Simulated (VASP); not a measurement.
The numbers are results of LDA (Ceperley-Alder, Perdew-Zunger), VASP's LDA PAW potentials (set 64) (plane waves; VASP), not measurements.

VASP ran on this input.

KPOINTS:
```
Automatic mesh
0
gamma
 6 6 4
```

INCAR:
```
SYSTEM = MgSe
PREC = Accurate
ENCUT = 400
EDIFF = 1E-8
NELM = 100
ALGO = Normal
LREAL = .FALSE.
LASPH = .TRUE.
ISMEAR = 0
SIGMA = 0.01
LMAXMIX = 4
LWAVE = .FALSE.
LCHARG = .FALSE.
IBRION = 8
NSW = 1
LEPSILON = .TRUE.
```

File POSCAR:
```
MgSe
1.0
  4.1667994729   0.0000000000   0.0000000000
 -2.0833997364   3.6085539448   0.0000000000
  0.0000000000   0.0000000000   6.7188335181
Mg Se
2 2
Cart
  2.0834018199   1.2028501121   3.3476575561
 -0.0000020834   2.4057038327   6.7070743151
  2.0834018199   1.2028501121   5.8907385313
 -0.0000020834   2.4057038327   2.5313217723
```

POTCAR, in this order: Mg Se (LDA.64 set). Program: vasp_std.

Output

File OUTCAR:
```
 ion  position               nearest neighbor table
   1  0.667  0.333  0.498-   4 2.54   4 2.54   4 2.54   3 2.54
   2  0.333  0.667  0.998-   3 2.54   3 2.54   3 2.54   4 2.54
   3  0.667  0.333  0.877-   2 2.54   2 2.54   2 2.54   1 2.54
   4  0.333  0.667  0.377-   1 2.54   1 2.54   1 2.54   2 2.54
  LATTYP: Found a hexagonal cell.
 ALAT       =     4.1667994729
 C/A-ratio  =     1.6124686493
 Subroutine PRICEL returns:
 Original cell was already a primitive cell.
 Subroutine GETGRP returns: Found 12 space group operations
The static configuration has the point symmetry C_3v.
 The point group associated with its full space group is C_6v.
The dynamic configuration has the point symmetry C_3v.
 Subroutine INISYM returns: Found 12 space group operations
 Subroutine IBZKPT returns following result:
 Found     21 irreducible k-points:

 Following reciprocal coordinates:
            Coordinates               Weight
  0.000000  0.000000  0.000000      1.000000
  0.166667  0.000000  0.000000      6.000000
  0.333333  0.000000  0.000000      6.000000
  0.500000  0.000000  0.000000      3.000000
  0.166667  0.166667  0.000000      6.000000
  0.333333  0.166667  0.000000     12.000000
  0.333333  0.333333  0.000000      2.000000
  0.000000  0.000000  0.250000      2.000000
  0.166667  0.000000  0.250000     12.000000
  0.333333  0.000000  0.250000     12.000000
  0.500000  0.000000  0.250000      6.000000
  0.166667  0.166667  0.250000     12.000000
  0.333333  0.166667  0.250000     24.000000
  0.333333  0.333333  0.250000      4.000000
  0.000000  0.000000  0.500000      1.000000
  0.166667  0.000000  0.500000      6.000000
  0.333333  0.000000  0.500000      6.000000
  0.500000  0.000000  0.500000      3.000000
  0.166667  0.166667  0.500000      6.000000
  0.333333  0.166667  0.500000     12.000000
...
```

File OSZICAR:
```
...
RMM:  12    -0.116337335914E+01   -0.51636E-06   -0.11666E-06  1685   0.211E-04    0.194E-06
 Linear response to external field, progress :
  Direction:   2
       N       E                     dE             d eps       ncg     rms          rms(c)
RMM:   1    -0.120262392938E+01   -0.12026E+01   -0.40548E+00  2167   0.441E+00
RMM:   2    -0.121828736430E+01   -0.15663E-01   -0.21078E-02  1987   0.674E-01    0.184E+00
RMM:   3    -0.111495521723E+01    0.10333E+00   -0.14282E-01  1952   0.174E+00    0.935E-01
RMM:   4    -0.114029082977E+01   -0.25336E-01   -0.13047E-01  1912   0.161E+00    0.222E-01
RMM:   5    -0.116209544481E+01   -0.21805E-01   -0.32809E-03  2085   0.351E-01    0.207E-02
RMM:   6    -0.116287117024E+01   -0.77573E-03   -0.57719E-05  2136   0.504E-02    0.147E-02
RMM:   7    -0.116328243681E+01   -0.41127E-03   -0.25814E-05  2101   0.157E-02    0.401E-03
RMM:   8    -0.116337510736E+01   -0.92671E-04    0.62053E-07  2162   0.583E-03    0.598E-04
RMM:   9    -0.116337328924E+01    0.18181E-05    0.34670E-07  2170   0.148E-03    0.121E-04
RMM:  10    -0.116337708162E+01   -0.37924E-05    0.79466E-07  2133   0.415E-04    0.556E-05
RMM:  11    -0.116337482219E+01    0.22594E-05   -0.12773E-07  1991   0.247E-04    0.177E-05
RMM:  12    -0.116337504246E+01   -0.22027E-06    0.35003E-08  1546   0.188E-04    0.358E-06
 Linear response to external field, progress :
  Direction:   3
       N       E                     dE             d eps       ncg     rms          rms(c)
RMM:   1    -0.121774712431E+01   -0.12177E+01   -0.42140E+00   947   0.433E+00
RMM:   2    -0.122949622293E+01   -0.11749E-01   -0.22518E-02   868   0.666E-01    0.184E+00
RMM:   3    -0.113089418349E+01    0.98602E-01   -0.13776E-01   808   0.171E+00    0.941E-01
RMM:   4    -0.115751706740E+01   -0.26623E-01   -0.12805E-01   818   0.161E+00    0.221E-01
RMM:   5    -0.117876937575E+01   -0.21252E-01   -0.34391E-03   894   0.346E-01    0.208E-02
RMM:   6    -0.117969916044E+01   -0.92978E-03   -0.13536E-04   924   0.529E-02    0.146E-02
RMM:   7    -0.118013107320E+01   -0.43191E-03   -0.11022E-05   902   0.169E-02    0.509E-03
RMM:   8    -0.118022323239E+01   -0.92159E-04   -0.26739E-06   929   0.780E-03    0.764E-04
RMM:   9    -0.118022564175E+01   -0.24094E-05   -0.52982E-07   934   0.189E-03    0.317E-04
RMM:  10    -0.118023632699E+01   -0.10685E-04   -0.76783E-07   950   0.773E-04    0.163E-04
RMM:  11    -0.118022902878E+01    0.72982E-05   -0.91048E-07   902   0.497E-04    0.213E-05
RMM:  12    -0.118022914025E+01   -0.11147E-06   -0.34681E-07   547   0.192E-04    0.945E-06
 Linear response DOF=           4
 Linear response progress:
  Degree of freedom:   1/  4
       N       E                     dE             d eps       ncg     rms          rms(c)
RMM:   1    -0.253277985413E-02   -0.25328E-02   -0.12325E-03  3375   0.464E-01
RMM:   2    -0.219727653915E-02    0.33550E-03   -0.27868E-04  2922   0.113E-01    0.383E-02
RMM:   3    -0.215887741801E-02    0.38399E-04   -0.30014E-05  3217   0.260E-02    0.224E-02
RMM:   4    -0.213378610653E-02    0.25091E-04   -0.28511E-05  3075   0.242E-02    0.381E-03
RMM:   5    -0.212525883527E-02    0.85273E-05   -0.54707E-06  3302   0.682E-03    0.520E-04
RMM:   6    -0.212428170071E-02    0.97713E-06   -0.12440E-06  3384   0.113E-03    0.258E-04
RMM:   7    -0.212397569368E-02    0.30601E-06   -0.71528E-08  3507   0.430E-04    0.470E-05
RMM:   8    -0.212394479649E-02    0.30897E-07   -0.16420E-07  3631   0.128E-04    0.190E-05
RMM:   9    -0.212396992657E-02   -0.25130E-07    0.67373E-09  3779   0.579E-05    0.308E-06
RMM:  10    -0.212396968148E-02    0.24509E-09    0.16735E-08  4169   0.315E-05    0.135E-06
 Linear response progress:
  Degree of freedom:   2/  4
       N       E                     dE             d eps       ncg     rms          rms(c)
RMM:   1    -0.416742709192E-02   -0.41674E-02   -0.76449E-04  1372   0.502E-01
RMM:   2    -0.330350183879E-02    0.86393E-03   -0.60678E-04   969   0.144E-01    0.465E-02
RMM:   3    -0.318793455456E-02    0.11557E-03   -0.42352E-05  1042   0.346E-02    0.274E-02
RMM:   4    -0.308838350105E-02    0.99551E-04    0.16542E-06  1064   0.426E-02    0.593E-03
RMM:   5    -0.308051957270E-02    0.78639E-05    0.26827E-05  1062   0.153E-02    0.244E-03
RMM:   6    -0.308263805053E-02   -0.21185E-05    0.12946E-05  1046   0.331E-03    0.116E-03
RMM:   7    -0.308381279763E-02   -0.11747E-05    0.53164E-06  1068   0.146E-03    0.306E-04
RMM:   8    -0.308449119740E-02   -0.67840E-06    0.10080E-06  1092   0.352E-04    0.967E-05
RMM:   9    -0.308466698388E-02   -0.17579E-06    0.17652E-07  1121   0.132E-04    0.299E-05
RMM:  10    -0.308473177199E-02   -0.64788E-07   -0.22962E-08  1093   0.783E-05    0.836E-06
RMM:  11    -0.308473496871E-02   -0.31967E-08    0.25309E-07  1149   0.363E-05    0.283E-06
RMM:  12    -0.308473241698E-02    0.25517E-08   -0.92523E-08  1137   0.297E-05    0.145E-06
 Linear response progress:
  Degree of freedom:   3/  4
       N       E                     dE             d eps       ncg     rms          rms(c)
RMM:   1    -0.862325236576E-01   -0.86233E-01    0.10443E-01  3737   0.187E+00
RMM:   2    -0.864021042028E-01   -0.16958E-03   -0.15487E-03  3006   0.267E-01    0.795E-02
RMM:   3    -0.867354156869E-01   -0.33331E-03   -0.18366E-04  3060   0.674E-02    0.428E-02
RMM:   4    -0.872474453654E-01   -0.51203E-03   -0.16163E-04  3025   0.586E-02    0.106E-02
RMM:   5    -0.872518662769E-01   -0.44209E-05   -0.94196E-06  3335   0.149E-02    0.437E-03
RMM:   6    -0.872524953130E-01   -0.62904E-06   -0.79637E-06  3498   0.230E-03    0.429E-03
RMM:   7    -0.872537333158E-01   -0.12380E-05   -0.73483E-07  3506   0.455E-04    0.535E-03
RMM:   8    -0.872468230684E-01    0.69102E-05   -0.14251E-07  3137   0.146E-03    0.454E-03
 Linear response progress:
  Degree of freedom:   4/  4
       N       E                     dE             d eps       ncg     rms          rms(c)
RMM:   1    -0.100925346285E+00   -0.10093E+00    0.11003E-01  1164   0.187E+00
RMM:   2    -0.100598344488E+00    0.32700E-03   -0.15160E-03   959   0.262E-01    0.757E-02
RMM:   3    -0.100762744200E+00   -0.16440E-03   -0.47069E-04  1020   0.855E-02    0.379E-02
RMM:   4    -0.101030102739E+00   -0.26736E-03   -0.18247E-04  1041   0.540E-02    0.137E-02
RMM:   5    -0.101051863869E+00   -0.21761E-04    0.11261E-05  1022   0.171E-02    0.495E-03
RMM:   6    -0.101071035435E+00   -0.19172E-04   -0.14446E-06  1073   0.448E-03    0.109E-03
RMM:   7    -0.101062076113E+00    0.89593E-05    0.37983E-07  1006   0.168E-03    0.173E-04
RMM:   8    -0.101061272081E+00    0.80403E-06    0.82414E-08  1080   0.539E-04    0.162E-04
RMM:   9    -0.101061921693E+00   -0.64961E-06   -0.25990E-07  1055   0.200E-04    0.892E-05
RMM:  10    -0.101062171454E+00   -0.24976E-06   -0.22377E-07  1127   0.144E-04    0.105E-05
RMM:  11    -0.101062221979E+00   -0.50525E-07   -0.25106E-07  1165   0.657E-05    0.358E-06
RMM:  12    -0.101062250286E+00   -0.28306E-07   -0.24396E-07  1155   0.519E-05    0.231E-06
RMM:  13    -0.101062234037E+00    0.16249E-07   -0.24444E-07  1033   0.479E-05    0.114E-06
RMM:  14    -0.101062225573E+00    0.84640E-08   -0.26231E-07  1041   0.473E-05    0.175E-07
RMM:  15    -0.101062226314E+00   -0.74062E-09   -0.26699E-07   742   0.458E-05    0.933E-08
 Linear response finished
```

File OUTCAR:
```
------------------------ aborting loop because EDIFF is reached ----------------------------------------

 HEAD OF MICROSCOPIC STATIC DIELECTRIC TENSOR (INDEPENDENT PARTICLE, excluding Hartree and local field effects)
 ------------------------------------------------------
           5.365942     0.000000    -0.000000
           0.000000     5.365941    -0.000000
           0.000000    -0.000000     5.406272
 ------------------------------------------------------

 MACROSCOPIC STATIC DIELECTRIC TENSOR (including local field effects in DFT)
 ------------------------------------------------------
           4.814151     0.000000     0.000000
           0.000000     4.814150     0.000000
           0.000000     0.000000     4.875170
 ------------------------------------------------------

 PIEZOELECTRIC TENSOR (including local field effects)  for field in x, y, z        (e  Angst)
          XX          YY          ZZ          XY          YZ          ZX
  --------------------------------------------------------------------------------
  x     0.00000     0.00000    -0.00000    -0.00000     0.00000     1.39920
  y     0.00000     0.00000    -0.00000    -0.00000     1.39920     0.00000
  z     1.35761     1.35761    -2.52343     0.00000     0.00000     0.00000

 PIEZOELECTRIC TENSOR (including local field effects)  for field in x, y, z        (C/m^2)
          XX          YY          ZZ          XY          YZ          ZX
  --------------------------------------------------------------------------------
  x     0.00000     0.00000    -0.00000    -0.00000     0.00000     0.22190
  y     0.00000     0.00000    -0.00000    -0.00000     0.22190     0.00000
  z     0.21531     0.21531    -0.40020     0.00000     0.00000     0.00000

 BORN EFFECTIVE CHARGES (including local field effects) (in |e|, cummulative output)
 ---------------------------------------------------------------------------------
 ion    1
    1     1.86683     0.00000    -0.00000
    2     0.00000     1.86683    -0.00000
    3     0.00000     0.00000     1.94157
 ion    2
    1     1.86683     0.00000     0.00000
    2     0.00000     1.86683     0.00000
    3    -0.00000     0.00000     1.94157
 ion    3
    1    -1.86683    -0.00000     0.00000
    2    -0.00000    -1.86683     0.00000
    3    -0.00000     0.00000    -1.94157
 ion    4
    1    -1.86683    -0.00000     0.00000
    2    -0.00000    -1.86683    -0.00000
    3    -0.00000     0.00000    -1.94157

   1 f  =    9.019160 THz    56.669052 2PiTHz  300.846784 cm-1    37.300231 meV
             X         Y         Z           dx          dy          dz
      2.083402  1.202850  3.347658     0.000000    0.000000    0.692112
     -0.000002  2.405704  6.707074     0.000000    0.000000   -0.692112
      2.083402  1.202850  5.890739    -0.000000   -0.000000   -0.144849
     -0.000002  2.405704  2.531322    -0.000000   -0.000000    0.144849

   2 f  =    8.458486 THz    53.146234 2PiTHz  282.144716 cm-1    34.981471 meV
             X         Y         Z           dx          dy          dz
      2.083402  1.202850  3.347658     0.618392    0.000062    0.000000
     -0.000002  2.405704  6.707074     0.618392    0.000062    0.000000
      2.083402  1.202850  5.890739    -0.342915   -0.000034   -0.000000
     -0.000002  2.405704  2.531322    -0.342915   -0.000034   -0.000000

   3 f  =    8.458485 THz    53.146230 2PiTHz  282.144696 cm-1    34.981468 meV
             X         Y         Z           dx          dy          dz
      2.083402  1.202850  3.347658    -0.000062    0.618392    0.000000
     -0.000002  2.405704  6.707074    -0.000062    0.618392    0.000000
      2.083402  1.202850  5.890739     0.000034   -0.342915   -0.000000
     -0.000002  2.405704  2.531322     0.000034   -0.342915   -0.000000

   4 f  =    8.340310 THz    52.403716 2PiTHz  278.202811 cm-1    34.492737 meV
             X         Y         Z           dx          dy          dz
      2.083402  1.202850  3.347658    -0.620183   -0.000062   -0.000000
     -0.000002  2.405704  6.707074     0.620183    0.000062   -0.000000
      2.083402  1.202850  5.890739    -0.339666   -0.000034    0.000000
     -0.000002  2.405704  2.531322     0.339666    0.000034    0.000000

   5 f  =    8.340310 THz    52.403712 2PiTHz  278.202791 cm-1    34.492735 meV
             X         Y         Z           dx          dy          dz
      2.083402  1.202850  3.347658     0.000062   -0.620183   -0.000000
     -0.000002  2.405704  6.707074    -0.000062    0.620183   -0.000000
      2.083402  1.202850  5.890739     0.000034   -0.339666    0.000000
     -0.000002  2.405704  2.531322    -0.000034    0.339666    0.000000

   6 f  =    8.181242 THz    51.404261 2PiTHz  272.896865 cm-1    33.834884 meV
             X         Y         Z           dx          dy          dz
      2.083402  1.202850  3.347658     0.000000    0.000000   -0.618346
     -0.000002  2.405704  6.707074    -0.000000   -0.000000   -0.618346
      2.083402  1.202850  5.890739     0.000000    0.000000    0.342999
     -0.000002  2.405704  2.531322    -0.000000   -0.000000    0.342999

   7 f  =    4.939404 THz    31.035188 2PiTHz  164.760769 cm-1    20.427723 meV
             X         Y         Z           dx          dy          dz
      2.083402  1.202850  3.347658     0.000000    0.000000    0.144849
     -0.000002  2.405704  6.707074    -0.000000   -0.000000   -0.144849
      2.083402  1.202850  5.890739    -0.000000   -0.000000    0.692112
     -0.000002  2.405704  2.531322     0.000000    0.000000   -0.692112

   8 f  =    1.648844 THz    10.359994 2PiTHz   54.999525 cm-1     6.819069 meV
             X         Y         Z           dx          dy          dz
      2.083402  1.202850  3.347658    -0.339666   -0.000034   -0.000000
     -0.000002  2.405704  6.707074     0.339666    0.000034   -0.000000
      2.083402  1.202850  5.890739     0.620183    0.000062   -0.000000
     -0.000002  2.405704  2.531322    -0.620183   -0.000062   -0.000000

   9 f  =    1.648844 THz    10.359993 2PiTHz   54.999521 cm-1     6.819068 meV
             X         Y         Z           dx          dy          dz
      2.083402  1.202850  3.347658    -0.000034    0.339666    0.000000
     -0.000002  2.405704  6.707074     0.000034   -0.339666    0.000000
      2.083402  1.202850  5.890739     0.000062   -0.620183    0.000000
...
```
(Selected blocks of OUTCAR.)

The dielectric response may not be converged in the k-mesh; for small gaps it tends to come out too large.

The structure comes from a computed database's MgSe entry (P6_3mc); how it stands against other phases isn't given here. It was relaxed first.
